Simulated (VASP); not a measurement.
# BIr (Fm-3m) in VASP: single point with PBE

Aim: the single point of BIr with PBE.

All numbers are computed with VASP 6.6.1; they aren't measurements. Logs are shortened: lines on timing, memory, paths and dates and some standing lists are left out, and cuts for length are marked.

## 1. The cell of the first run

The structure is cubic, space group Fm-3m (No. 225). Conventional cell: a = 4.444 Å, b = 4.444 Å, c = 4.444 Å, α = 90.00°, β = 90.00°, γ = 90.00°. Within 2.9 Å of B (site symmetry m-3m) lie 6 Ir at 2.22 Å. Ir (site symmetry m-3m) has 6 B at 2.22 Å within 2.9 Å.

The cell was generated, and may not be a known phase.

## 2. Single point, PBE

File INCAR:

```
SYSTEM = BIr
  ALGO = Normal
  EDIFF = 1E-6
  ENCUT = 560
  GGA = PE
  GGA_COMPAT = .FALSE.
  ISIF = 2
  ISMEAR = 0
  LASPH = .TRUE.
  LCHARG = .TRUE.
  LELF = .TRUE.
  LREAL = .FALSE.
  LVHAR = .TRUE.
  LWAVE = .FALSE.
  NBANDS = 17
  NELM = 120
  PREC = Accurate
  SIGMA = 0.1
```

File KPOINTS:

```
k-points
0
G
  22 22 22
  0 0 0
```

File POSCAR:

```
BIr
1.0
    0.0000000000      2.2219436829      2.2219436829
    2.2219436829      0.0000000000      2.2219436829
    2.2219436829      2.2219436829      0.0000000000
B Ir
1 1
Direct
    0.5000000000      0.5000000000      0.5000000000
    0.0000000000      0.0000000000      0.0000000000
```

Potentials or basis: VASP PAW PBE potentials, release 64 (B, Ir_sv_GW).

The run is started by

```
$ cat potpaw_PBE.64/B/POTCAR potpaw_PBE.64/Ir_sv_GW/POTCAR > POTCAR
$ mpirun -np 1 vasp_std > vasp.out
```

OUTCAR:

```text
SYSTEM = BIr
   EDIFF = 1E-6
   ENCUT = 560
   GGA = PE
   ISIF = 2
   ISMEAR = 0
   LASPH = .TRUE.
   LREAL = .FALSE.
   NELM = 120
   PREC = Accurate

 ion  position               nearest neighbor table
   1  0.500  0.500  0.500-   2 2.22   2 2.22   2 2.22   2 2.22   2 2.22   2 2.22
   2  0.000  0.000  0.000-   1 2.22   1 2.22   1 2.22   1 2.22   1 2.22   1 2.22

  LATTYP: Found a face centered cubic cell.
 ALAT       =     4.4438873658

  Lattice vectors:

 A1 = (   0.0000000000,   2.2219436829,   2.2219436829)
 A2 = (   2.2219436829,   0.0000000000,   2.2219436829)
 A3 = (   2.2219436829,   2.2219436829,   0.0000000000)

Analysis of symmetry for initial positions (statically):
=====================================================================
 Subroutine PRICEL returns:
 Original cell was already a primitive cell.

 Routine SETGRP: Setting up the symmetry group for a
 face centered cubic supercell.

 Subroutine GETGRP returns: Found 48 space group operations
 (whereof 48 operations were pure point group operations)
 out of a pool of 48 trial point group operations.

The static configuration has the point symmetry O_h .

Analysis of symmetry for dynamics (positions and initial velocities):
=====================================================================
 Subroutine PRICEL returns:
 Original cell was already a primitive cell.

 Routine SETGRP: Setting up the symmetry group for a
 face centered cubic supercell.

 Subroutine GETGRP returns: Found 48 space group operations
 (whereof 48 operations were pure point group operations)
 out of a pool of 48 trial point group operations.

The dynamic configuration has the point symmetry O_h .

 Subroutine INISYM returns: Found 48 space group operations
 (whereof 48 operations are pure point group operations),
 and found     1 'primitive' translations

----------------------------------------------------------------------------------------

                                     Primitive cell

  volume of cell :      21.9396

  direct lattice vectors                    reciprocal lattice vectors
     0.000000000  2.221943683  2.221943683    -0.225028206  0.225028206  0.225028206
     2.221943683  0.000000000  2.221943683     0.225028206 -0.225028206  0.225028206
     2.221943683  2.221943683  0.000000000     0.225028206  0.225028206 -0.225028206

  length of vectors
     3.142302891  3.142302891  3.142302891     0.389760285  0.389760285  0.389760285

  position of ions in fractional coordinates (direct lattice)
     0.500000000  0.500000000  0.500000000
     0.000000000  0.000000000  0.000000000

  ion indices of the primitive-cell ions
   primitive index   ion index
                 1           1
                 2           2

----------------------------------------------------------------------------------------

 KPOINTS: k-points

Automatic generation of k-mesh.
 Grid dimensions read from file:
 generate k-points for:   22   22   22

 Generating k-lattice:

  Cartesian coordinates                     Fractional coordinates (reciprocal lattice)
    -0.010228555  0.010228555  0.010228555     0.045454545  0.000000000  0.000000000
     0.010228555 -0.010228555  0.010228555     0.000000000  0.045454545  0.000000000
     0.010228555  0.010228555 -0.010228555     0.000000000  0.000000000  0.045454545

  Length of vectors
     0.017716377  0.017716377  0.017716377

  Shift w.r.t. Gamma in fractional coordinates (k-lattice)
     0.000000000  0.000000000  0.000000000

 Subroutine IBZKPT returns following result:
 ===========================================

 Found    328 irreducible k-points:

 Following reciprocal coordinates:
            Coordinates               Weight
  0.000000  0.000000  0.000000      1.000000
  0.045455  0.000000  0.000000      8.000000
  0.090909  0.000000  0.000000      8.000000
  0.136364  0.000000  0.000000      8.000000
  0.181818  0.000000  0.000000      8.000000
  0.227273  0.000000  0.000000      8.000000
[... 16 lines left out ...]
  0.500000  0.045455  0.000000     24.000000
 -0.454545  0.045455  0.000000     24.000000
 [... further k-points ...]
   k-points           NKPTS =    328   k-points in BZ     NKDIM =    328   number of bands    NBANDS=     17
   number of dos      NEDOS =    301   number of ions     NIONS =      2
   total plane-waves  NPLWV =  13824
   dimension x,y,z NGX =    24 NGY =   24 NGZ =   24
   dimension x,y,z NGXF=    48 NGYF=   48 NGZF=   48
   ions per type =               1   1
   NGX,Y,Z   is equivalent  to a cutoff of  12.70, 12.70, 12.70 a.u.
   NGXF,Y,Z  is equivalent  to a cutoff of  25.39, 25.39, 25.39 a.u.
 SYSTEM =  BIr
   PREC   = accura    normal or accurate (medium, high low for compatibility)
   ISTART =      0    job   : 0-new  1-cont  2-samecut
   ICHARG =      2    charge: 1-file 2-atom 10-const
   ISPIN  =      1    spin polarized calculation?
   LNONCOLLINEAR =      F non collinear calculations
   LSORBIT =      F    spin-orbit coupling
   LASPH  =      T    aspherical Exc in radial PAW
   ENCUT  =  560.0 eV  41.16 Ry    6.42 a.u.   6.06  6.06  6.06*2*pi/ulx,y,z
   NELM   =    120;   NELMIN=  2; NELMDL= -5     # of ELM steps
   EDIFF  = 0.1E-05   stopping-criterion for ELM
   LREAL  =      F    real-space projection
   EDIFFG = 0.1E-04   stopping-criterion for IOM
   NSW    =      0    number of steps for IOM
   IBRION =     -1    ionic relax: 0-MD 1-quasi-New 2-CG
   NFREE  =      0    steps in history (QN), initial steepest desc. (CG)
   ISIF   =      2    stress and relaxation
   ISYM   =      2    0-nonsym 1-usesym 2-fastsym
   POTIM  = 0.5000    time-step for ionic-motion
   TEBEG  =    0.0;   TEEND  =   0.0 temperature during run
   PSTRESS=    0.0 pullay stress
   NELECT =      20.0000    total number of electrons
   NUPDOWN=      -1.0000    fix difference up-down
   EMIN   =  10.00;   EMAX   =-10.00  energy-range for DOS
   EFERMI =   0.00;   METHOD = LEGACY
   ISMEAR =     0;   SIGMA  =   0.10  broadening in eV -4-tet -1-fermi 0-gaus
   EFERMI_NEDOS =   21; number of points for ismear=-14 and -15
   IALGO  =     38    algorithm
   IMIX   =      4    mixing-type and parameters
     AMIX     =   0.40;   BMIX     =  1.00
     AMIX_MAG =   1.60;   BMIX_MAG =  1.00
  volume/ion in A,a.u.               =      10.97        74.03
  Fermi-wavevector in a.u.,A,eV,Ry     =   1.587359  2.999673 34.282710  2.519708
  Thomas-Fermi vector in A             =   2.686529
   LORBIT       =      0    0 simple, 1 ext, 2 COOP (PROOUT), +10 PAW based schemes
   GGA     = PE    functional components
   LHFCALC =     F    Hartree Fock is set to
   AEXX    =    0.0000 exact exchange contribution
   IVDW    =     0    specifies the selected vdW correction
   LEPSILON=     F    determine dielectric tensor
   LRPA    =     F    only Hartree local field effects (RPA)
 non-spin polarized calculation
 Gauss-broadening in eV      SIGMA  =   0.10
  energy-cutoff  :      560.00
  volume of cell :       21.94
 maximum number of plane-waves:       674
   NGX = 13   NGY = 13   NGZ = 13

 number of electron      20.0000000 magnetization

 Free energy of the ion-electron system (eV)
  ---------------------------------------------------
  ext. energy  EPLUGINS =         0.00000000
  ---------------------------------------------------
  free energy    TOTEN  =       -15.58351689 eV

  energy without entropy =      -15.58143066  energy(sigma->0) =      -15.58247377

 E-fermi :  10.6175     XC(G=0): -13.4791

 val. band max:       10.6058239768   @ k =  -0.4091   0.4545   0.0909
 cond. band min:      10.6354994355   @ k =  -0.3636   0.5000   0.1364
 fundamental gap:      0.0296754587
 Fermi energy:        10.6175401312

 k-point     1 :       0.0000    0.0000    0.0000
  band No.  band energies     occupation
      1     -81.9972      2.00000
      2     -38.7998      2.00000
      3     -38.7998      2.00000
      4     -38.7998      2.00000
      5      -2.4052      2.00000
      6       6.9347      2.00000
[... 9 lines left out ...]
     16      31.2737      0.00000
     17      31.2737      0.00000

 k-point     2 :       0.0455    0.0000    0.0000
  band No.  band energies     occupation
      1     -81.9971      2.00000
      2     -38.8033      2.00000
      3     -38.8002      2.00000
      4     -38.8002      2.00000
      5      -2.3509      2.00000
      6       6.8750      2.00000
[... 9 lines left out ...]
     16      30.6209      0.00000
     17      31.0109      0.00000

 k-point     3 :       0.0909    0.0000    0.0000
  band No.  band energies     occupation
      1     -81.9969      2.00000
      2     -38.8145      2.00000
      3     -38.8017      2.00000
      4     -38.8017      2.00000
      5      -2.1894      2.00000
      6       6.7028      2.00000
[... 9 lines left out ...]
     16      29.4291      0.00000
     17      30.2919      0.00000

 k-point     4 :       0.1364    0.0000    0.0000
  band No.  band energies     occupation
      1     -81.9961      2.00000
      2     -38.8310      2.00000
      3     -38.8039      2.00000
      4     -38.8039      2.00000
      5      -1.9248      2.00000
      6       6.4363      2.00000
[... 9 lines left out ...]
     16      28.3320      0.00000
     17      29.2751      0.00000
[... 343 lines left out ...]
      1     -81.9899      2.00000
      2     -38.9692      2.00000
      3     -38.8241      2.00000
      4     -38.8241      2.00000
      5       1.5641      2.00000
      6       3.5796      2.00000
[... 9 lines left out ...]
     16      22.8386      0.00000
     17      26.6861      0.00000

 k-point    23 :       0.5000    0.0455    0.0000
  band No.  band energies     occupation
      1     -81.9895      2.00000
      2     -38.9750      2.00000
      3     -38.8254      2.00000
      4     -38.8240      2.00000
      5       1.9467      2.00000
      6       3.2572      2.00000
[... 9 lines left out ...]
     16      22.4781      0.00000
     17      26.8128      0.00000

 k-point    24 :      -0.4545    0.0455    0.0000
  band No.  band energies     occupation
      1     -81.9895      2.00000
      2     -38.9737      2.00000
      3     -38.8260      2.00000
      4     -38.8232      2.00000
      5       1.8576      2.00000
      6       3.3356      2.00000
[... 9 lines left out ...]
     16      22.4217      0.00000
     17      26.7905      0.00000

 [... further k-points ...]

------------------------ aborting loop because EDIFF is reached ----------------------------------------

  FORCE on cell =-STRESS in cart. coord.  units (eV):
  Direction    XX          YY          ZZ          XY          YZ          ZX
  --------------------------------------------------------------------------------------
  -------------------------------------------------------------------------------------
  Total       -0.1610250     -0.1610250     -0.1610250      0.0000000      0.0000000      0.0000000
  in kB      -11.7591157    -11.7591157    -11.7591157      0.0000000      0.0000000      0.0000000
  external PRESSURE =     -11.7591157 kB  Pullay stress =       0.0000000 kB

 VOLUME and BASIS-vectors are now :
 -----------------------------------------------------------------------------
  energy-cutoff  :      560.00
  volume of cell :       21.94
      direct lattice vectors                 reciprocal lattice vectors
     0.000000000  2.221943683  2.221943683    -0.225028206  0.225028206  0.225028206
     2.221943683  0.000000000  2.221943683     0.225028206 -0.225028206  0.225028206
     2.221943683  2.221943683  0.000000000     0.225028206  0.225028206 -0.225028206

 POSITION                                       TOTAL-FORCE (eV/Angst)
 -----------------------------------------------------------------------------------
      2.22194      2.22194      2.22194         0.000000      0.000000      0.000000
      0.00000      0.00000      0.00000         0.000000      0.000000     -0.000000
 -----------------------------------------------------------------------------------
    total drift:                                0.000000     -0.000000     -0.000000

  FREE ENERGIE OF THE ION-ELECTRON SYSTEM (eV)
  ---------------------------------------------------
  free  energy   TOTEN  =       -15.5835168869 eV

  energy  without entropy=      -15.5814306574  energy(sigma->0) =      -15.58247377
```

Run time: 97 s. Hardware: 1 thread of AMD EPYC 7R43 (Zen 3), shared host; peak memory 0.22 GiB.

What came out:

```yaml
Free_energy: -15.5835 eV
Pressure: -1.2 GPa
Band_gap_on_the_k_mesh: zero (bands 10 and 11 overlap by 0.68 eV)
```

Levels at points of the mesh, in eV from the Fermi level:
```tsv
k point	band 6	band 7	band 8	band 9	band 10	band 11	band 12	band 13	band 14	band 15
(0.00, 0.00, 0.00)	-3.68	-3.68	-3.68	-2.76	-2.76	2.18	2.18	2.18	11.44	12.31
(0.50, 0.00, 0.00)	-7.31	-5.80	-5.80	-1.20	-1.20	0.59	7.35	8.87	8.87	11.53
(0.50, 0.50, 0.00)	-5.71	-4.55	-1.61	-0.51	-0.51	-0.30	-0.30	2.77	8.44	15.38
```

Caveat: spin-orbit coupling is left out, which moves the levels of the heavy elements.

The gap in the log of VASP goes by the Fermi energy; the results here count the filled bands.